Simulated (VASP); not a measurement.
Data:

```
CdO
1.0
    3.38181     0.00000     0.00000
    0.00000     4.78261     0.00000
    0.00000     0.00000    25.40908
Cd O
6 6
Direct
  0.00000   0.00000   0.33363
  0.50000   0.50000   0.40018
  0.00000   0.00000   0.46673
  0.50000   0.50000   0.53327
  0.00000   0.00000   0.59982
  0.50000   0.50000   0.66637
  0.50000   0.00000   0.40018
  0.00000   0.50000   0.33363
  0.50000   0.00000   0.53327
  0.00000   0.50000   0.46673
  0.50000   0.00000   0.66637
  0.00000   0.50000   0.59982
```

Level of theory: PBE GGA, VASP's PBE PAW potentials (set 64) (plane waves; VASP). Numerical set-up: PREC = Normal, EDIFF = 1E-5, 450 eV cut-off, 6×4×1 Γ-centred mesh, Gaussian smearing of 0.050 eV, potentials Cd O.

At this cut-off the stress carries a Pulay error, which pulls relaxed volumes low.

Problem. The ions are relaxed. Which structure does the run end with?

Solution. 
```
CdO
1.0
    3.38181     0.00000     0.00000
    0.00000     4.78261     0.00000
    0.00000     0.00000    25.40908
Cd O
6 6
Direct
  0.00000   0.00000   0.33657
  0.50000   0.50000   0.39699
  0.00000   0.00000   0.46790
  0.50000   0.50000   0.53210
  0.00000   0.00000   0.60301
  0.50000   0.50000   0.66343
  0.50000   0.00000   0.39807
  0.00000   0.50000   0.33673
  0.50000   0.00000   0.53261
  0.00000   0.50000   0.46739
  0.50000   0.00000   0.66327
  0.00000   0.50000   0.60193
```

Problem. How much energy does the relaxation gain?

Solution. The energy (σ→0) changes by -14.7 meV/atom, in 8 ionic steps.

```
step  E(σ→0) (eV)  max force (eV/Å)  pressure (GPa)  volume (Å³)
----  -----------  ----------------  --------------  -----------
1        -43.9119             0.778           -2.23       410.96
2        -44.0152             0.433           -2.01       410.96
3        -44.0785             0.167           -1.47       410.96
4        -44.0786             0.164           -1.49       410.96
5        -44.0856             0.054           -1.40       410.96
6        -44.0860             0.049           -1.37       410.96
7        -44.0866             0.042           -1.35       410.96
8        -44.0879             0.029           -1.30       410.96
```

The cell is a thin slab with vacuum, built from CdO (rock salt): (110) face.
